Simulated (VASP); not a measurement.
# CsIn3 (P1) in VASP: single point with PBEsol

Aim: the single point of CsIn3 with PBEsol.

Everything below comes from runs of VASP 6.6.1. Logs are shortened: lines on timing, memory, paths and dates and some standing lists are left out, and cuts for length are marked.

### 1 The cell of the first run

The typed cell holds 4 atoms: a = 5.051 Å, b = 4.977 Å, c = 4.887 Å, α = 90.69°, β = 91.95°, γ = 93.21°.

### 2 Single point, PBEsol

Contents of POSCAR:

```
CsIn3
1.0
    5.0487287500     -0.1407140300     -0.0850274600
   -0.1407140300      4.9750909800     -0.0310243700
   -0.0850274600     -0.0310243700      4.8864443800
Cs In
1 3
Direct
    0.0156350000      0.0175040000      0.9862550000
    0.0166450000      0.4971630000      0.4482670000
    0.4876410000      0.9360520000      0.4683230000
    0.4962420000      0.5279200000      0.0538490000
```

Contents of INCAR.step1:

```
ALGO     = Normal         # electronic algorithm
EDIFF    = 1E-6           # SCF threshold, eV
ENCUT    = 520            # plane-wave cutoff, eV
GGA      = PS             # functional
ISIF     = 2              # what is computed and relaxed
ISMEAR   = 0              # smearing method
LASPH    = T              # aspherical terms in the spheres
LCHARG   = T              # write CHGCAR
LREAL    = F              # projectors in reciprocal space
LWAVE    = F              # write WAVECAR
NBANDS   = 32             # bands
NELM     = 100            # most SCF steps
PREC     = Accurate       # precision mode
SIGMA    = 0.0308         # smearing width, eV
```

Contents of KPOINTS.step1:

```
Automatic mesh
0
Gamma
  4 4 4
  0.5 0.5 0.5
```

Contents of INCAR.step2:

```
ALGO     = Normal         # electronic algorithm
EDIFF    = 1E-6           # SCF threshold, eV
ENCUT    = 520            # plane-wave cutoff, eV
GGA      = PS             # functional
ICHARG   = 11             # starting density
ISIF     = 2              # what is computed and relaxed
ISMEAR   = -5             # smearing method
LASPH    = T              # aspherical terms in the spheres
LCHARG   = F              # write CHGCAR
LORBIT   = 11             # projections on sites
LREAL    = F              # projectors in reciprocal space
LWAVE    = F              # write WAVECAR
NBANDS   = 32             # bands
NEDOS    = 2001           # points of the DOS
NELM     = 100            # most SCF steps
PREC     = Accurate       # precision mode
SIGMA    = 0.0308         # smearing width, eV
```

Contents of KPOINTS.step2:

```
k-points
0
Gamma
  6 6 6
```

Potentials or basis: VASP PAW PBE potentials, release 64 (Cs_sv, In_d).

The run is started by

```sh
> cat potpaw_PBE.64/Cs_sv/POTCAR potpaw_PBE.64/In_d/POTCAR > POTCAR
> cp INCAR.step1 INCAR
> cp KPOINTS.step1 KPOINTS
> mpirun -np 1 vasp_std > vasp.out
> cp INCAR.step2 INCAR
> cp KPOINTS.step2 KPOINTS
> mpirun -np 1 vasp_std > vasp.out
```

OUTCAR:

```text
EDIFF = 1E-6
   ENCUT = 520
   GGA = PS
   ICHARG = 11
   ISIF = 2
   ISMEAR = -5
   LASPH = T
   LORBIT = 11
   LREAL = F
   NELM = 100
   PREC = Accurate

 ion  position               nearest neighbor table
   1  0.016  0.018  0.986-   2 3.27   3 3.34   4 3.42   2 3.46   4 3.51   4 3.55   3 3.57   2 3.57

   2  0.017  0.497  0.448-   3 3.14   4 3.15   4 3.22   1 3.27   1 3.46   3 3.55   1 3.57   4 3.76
                             3 3.76   3 3.77
   3  0.488  0.936  0.468-   4 2.85   2 3.14   1 3.34   4 3.53   2 3.55   1 3.57   4 3.59   2 3.76
                             2 3.77
   4  0.496  0.528  0.054-   3 2.85   2 3.15   2 3.22   1 3.42   1 3.51   3 3.53   1 3.55   3 3.59
                             2 3.76

  LATTYP: Found a triclinic cell.
 ALAT       =     5.0514049628
 B/A-ratio  =     1.4426277009
 C/A-ratio  =     1.6454911775
 COS(alpha) =     0.0032685769
 COS(beta)  =     0.5541755419
 COS(gamma) =     0.7314249196

  Lattice vectors:

 A1 = (  -5.0487287500,   0.1407140300,   0.0850274600)
 A2 = (  -5.1894427800,   5.1158050100,   0.0540030900)
 A3 = (  -4.8229872600,  -4.8033525800,  -4.7703925500)

Analysis of symmetry for initial positions (statically):
=====================================================================
 Subroutine PRICEL returns:
 Original cell was already a primitive cell.

 Routine SETGRP: Setting up the symmetry group for a
 triclinic supercell.

 Subroutine GETGRP returns: Found  1 space group operations
 (whereof  1 operations were pure point group operations)
 out of a pool of  2 trial point group operations.

The static configuration has the point symmetry C_1 .

Analysis of symmetry for dynamics (positions and initial velocities):
=====================================================================
 Subroutine PRICEL returns:
 Original cell was already a primitive cell.

 Routine SETGRP: Setting up the symmetry group for a
 triclinic supercell.

 Subroutine GETGRP returns: Found  1 space group operations
 (whereof  1 operations were pure point group operations)
 out of a pool of  2 trial point group operations.

The dynamic configuration has the point symmetry C_1 .

 Subroutine INISYM returns: Found  1 space group operations
 (whereof  1 operations are pure point group operations),
 and found     1 'primitive' translations

----------------------------------------------------------------------------------------

[... 101 lines left out ...]
   NSW    =      0    number of steps for IOM
   IBRION =     -1    ionic relax: 0-MD 1-quasi-New 2-CG
   NFREE  =      0    steps in history (QN), initial steepest desc. (CG)
   ISIF   =      2    stress and relaxation
   ISYM   =      2    0-nonsym 1-usesym 2-fastsym
   POTIM  = 0.5000    time-step for ionic-motion
   TEBEG  =    0.0;   TEEND  =   0.0 temperature during run
   PSTRESS=    0.0 pullay stress
   NELECT =      48.0000    total number of electrons
   NUPDOWN=      -1.0000    fix difference up-down
   EMIN   =  10.00;   EMAX   =-10.00  energy-range for DOS
   EFERMI =   0.00;   METHOD = LEGACY
   ISMEAR =    -5;   SIGMA  =   0.03  broadening in eV -4-tet -1-fermi 0-gaus
   EFERMI_NEDOS =   21; number of points for ismear=-14 and -15
   IALGO  =     38    algorithm
   IMIX   =      4    mixing-type and parameters
     AMIX     =   0.40;   BMIX     =  1.00
     AMIX_MAG =   1.60;   BMIX_MAG =  1.00
  volume/ion in A,a.u.               =      30.65       206.83
  Fermi-wavevector in a.u.,A,eV,Ry     =   1.197641  2.263212 19.515418  1.434343
  Thomas-Fermi vector in A             =   2.333550
   LORBIT       =     11    0 simple, 1 ext, 2 COOP (PROOUT), +10 PAW based schemes
   GGA     = PS    functional components
   LHFCALC =     F    Hartree Fock is set to
   AEXX    =    0.0000 exact exchange contribution
   IVDW    =     0    specifies the selected vdW correction
   LEPSILON=     F    determine dielectric tensor
   LRPA    =     F    only Hartree local field effects (RPA)
 non-spin polarized calculation
 Fermi weights with tetrahedron method with Bloechl corrections
  energy-cutoff  :      520.00
  volume of cell :      122.60
 maximum number of plane-waves:      3318
 NGX is ok and might be reduce to    40

 number of electron      48.0000005 magnetization

 Free energy of the ion-electron system (eV)
  ---------------------------------------------------
  ext. energy  EPLUGINS =         0.00000000
  ---------------------------------------------------
  free energy    TOTEN  =        -8.73184886 eV

  energy without entropy =       -8.73184886  energy(sigma->0) =       -8.73184886

 E-fermi :   5.5218     XC(G=0):  -9.8010

 val. band max:        5.7003174123   @ k =   0.5000   0.0000   0.5000
 cond. band min:       5.4630692187   @ k =   0.3333   0.3333   0.3333
 fundamental gap:     -0.2372481936
 Fermi energy:         5.5217937823

 k-point     1 :       0.0000    0.0000    0.0000
  band No.  band energies     occupation
      1     -16.3446      2.00000
      2      -9.3138      2.00000
      3      -9.2317      2.00000
      4      -9.1731      2.00000
      5      -9.1551      2.00000
      6      -9.0900      2.00000
[... 829 lines left out ...]
     31      10.5774      0.00000
     32      11.2860      0.00000

 [... further k-points ...]
[... 5 lines left out ...]
  --------------------------------------------------------------------------------------
  -------------------------------------------------------------------------------------
  Total        2.9323698      4.1341070      4.3565201      0.6992877      1.3550177     -0.2075032
  in kB       38.3215455     54.0263960     56.9329913      9.1386099     17.7079890     -2.7117470
  external PRESSURE =      49.7603109 kB  Pullay stress =       0.0000000 kB

 VOLUME and BASIS-vectors are now :
 -----------------------------------------------------------------------------
  energy-cutoff  :      520.00
  volume of cell :      122.60
      direct lattice vectors                 reciprocal lattice vectors
     5.048728750 -0.140714030 -0.085027460     0.198285287  0.005629982  0.003486044
    -0.140714030  4.975090980 -0.031024370     0.005629982  0.201169162  0.001375202
    -0.085027460 -0.031024370  4.886444380     0.003486044  0.001375202  0.204717172

 POSITION                                       TOTAL-FORCE (eV/Angst)
 -----------------------------------------------------------------------------------
     -0.00738      0.05429      4.81741        -0.439783     -0.093617     -0.691399
     -0.02404      2.45718      2.17359        -0.205885      0.076886      0.514278
      2.29043      4.57380      2.21793         0.331926      0.464820      0.680525
      2.42653      2.55495      0.20456         0.313743     -0.448090     -0.503404
 -----------------------------------------------------------------------------------
    total drift:                                0.009644     -0.009632      0.010766

  FREE ENERGIE OF THE ION-ELECTRON SYSTEM (eV)
  ---------------------------------------------------
  free  energy   TOTEN  =        -8.7318488642 eV

  energy  without entropy=       -8.7318488642  energy(sigma->0) =       -8.73184886

 total charge

# of ion       s       p       d       tot
------------------------------------------
    1        1.863   4.619   0.142   6.623
    2        1.020   0.492   9.837  11.349
    3        1.022   0.511   9.840  11.372
    4        1.012   0.536   9.840  11.388
--------------------------------------------------
tot          4.917   6.157  29.658  40.732
```

It took 4.1 min on 1 thread of AMD EPYC 7R13 (Zen 3), shared host; peak memory 0.44 GiB.

What came out:

| Quantity | Value |
| --- | --- |
| Valence electrons inside the program's atomic spheres | Cs 6.62; In 11.35, 11.37, 11.39 |

Caveat: the PAW data sets were made with another functional, which shifts forces and pressure a little; spin-orbit coupling is left out, which moves the levels of the heavy elements.
